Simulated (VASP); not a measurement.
Records of electronic-structure calculations.

```
A slab model of MgSe (001), 3 units
1.0
     3.86080    0.00000    0.00000
     0.00000    3.86080    0.00000
     0.00000    0.00000   23.46000
Mg Se
3 3
Direct
  0.50000 0.50000 0.38791
  0.00000 0.00000 0.50000
  0.50000 0.50000 0.61209
  0.00000 0.00000 0.37890
  0.50000 0.50000 0.50000
  0.00000 0.00000 0.62110
# method: PBE; plane waves and PAW (Mg, Se) (and 1 further level or step)
# program: VASP 6.6.1
# settings of one run: PAW datasets (Mg, Se), PAW release PBE 64, 8×8×1 k-mesh, ENCUT 300 eV, ISMEAR 0, SIGMA 0.05 eV
# notes: Values taken over the cell’s volume include its vacuum. Semilocal band edges put the ionisation potential too low and the gap too small. The cell in the plane was kept as given and was not relaxed here.
# ionisation potential of the clean slab: 5.40 eV
# polarisability per area of the slab or monolayer: 0.605 Å
```

Measured cost of this study's runs, whether or not they are used above (VASP, PBE, MgSe, 6 atoms, k-mesh 8×8×1, cutoff 300 eV), all on 2 MPI ranks of Intel Xeon 6975P-C (Granite Rapids), shared host:

| run | runs | wall time |
| --- | --- | --- |
| relaxation of atoms | 1 | 15 s |
| SCF, bands and DOS | 1 | 25 s |
| SCF | 2 | 9.2 to 10 s each |

[Lines on the potential files, build, host, timing and source positions are cut from VASP's logs without a mark.]

[Logs are printed without paths, hosts, clocks, repeated set-up lines and the standing remarks that a program may print on its own settings, such as how far it seeks lower states.]

[Hosts, paths, dates, database ids (printed as entryN), source tags and the programs' standing remarks are cut or masked in the printed files.]

[Runs that stopped without an error message from VASP are left out.]

[In band tables of VASP the shares of atoms and orbitals are scaled to a sum of 1 inside the atoms' spheres.]
